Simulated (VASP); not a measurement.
Consider the following.

```yaml
crystal:
  lattice:
    - [1.41385, -2.40084, 0.00000]
    - [1.41385, 2.40084, 0.00000]
    - [0.00000, 0.00000, 4.48563]
  atoms:
    - { symbol: Re, position: [0.33333, 0.66667, 0.25000] }
    - { symbol: Re, position: [0.66667, 0.33333, 0.75000] }
```

These are PBE GGA, VASP's PBE PAW potentials (set 64) (plane waves; VASP) values and carry that method's errors. Settings: 480 eV cut-off, 14×14×8 Γ-centred mesh, first-order Methfessel-Paxton smearing of 0.10 eV, potentials Re.

Unless said otherwise, spin-orbit coupling is left out, though it shifts the bands of the heavy elements here.

**Question.** What does the run give for the energy per atom (σ→0), pressure, band gap (on the k-mesh) with the smallest direct gap where there is one?

**Answer.** 
```yaml
band gap (on the k-mesh): none (metal, semimetal or under 0.01 eV)
energy per atom (σ→0): -12.416 eV/atom
pressure: -68.5 kbar
```

Total energies compare only between runs with the same potentials, cut-off and functional.

The compound is Re in the hcp structure. This cell was strained or had an atom moved on purpose.
